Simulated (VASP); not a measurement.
The cell holds one Ca (fcc) (111) slab, with vacuum along c, ions free to move until forces fall under 0.03 eV/Å, no reconstruction beyond this cell, dipole correction on.

Given:

```yaml
crystal:
  lattice:
    - [3.90668, 0.00000, 0.00000]
    - [-1.95334, 3.38328, 0.00000]
    - [0.00000, 0.00000, 30.80075]
  atoms:
    - { symbol: Ca, position: [0.66667, 0.33333, 0.29403] }
    - { symbol: Ca, position: [0.33333, 0.66667, 0.39551] }
    - { symbol: Ca, position: [0.00000, 0.00000, 0.50000] }
    - { symbol: Ca, position: [0.66667, 0.33333, 0.60449] }
    - { symbol: Ca, position: [0.33333, 0.66667, 0.70597] }
```

Calculation: PBE GGA, VASP's PBE PAW potentials (set 64) (plane waves; VASP). Numerical set-up: 400 eV cut-off, 8×8×1 Γ-centred mesh, first-order Methfessel-Paxton smearing of 0.10 eV, potentials Ca_sv.

Slab and bulk use different k-meshes, so the surface energy is good to a few per cent at best.

Predict its surface energy, work function, band gap (on the k-mesh).

surface energy: 29 meV/Å²
work function: 2.98 eV
band gap (on the k-mesh): none (metal, semimetal or under 0.01 eV)

The cell is a thin slab with vacuum, built from Ca (fcc): (111) face.
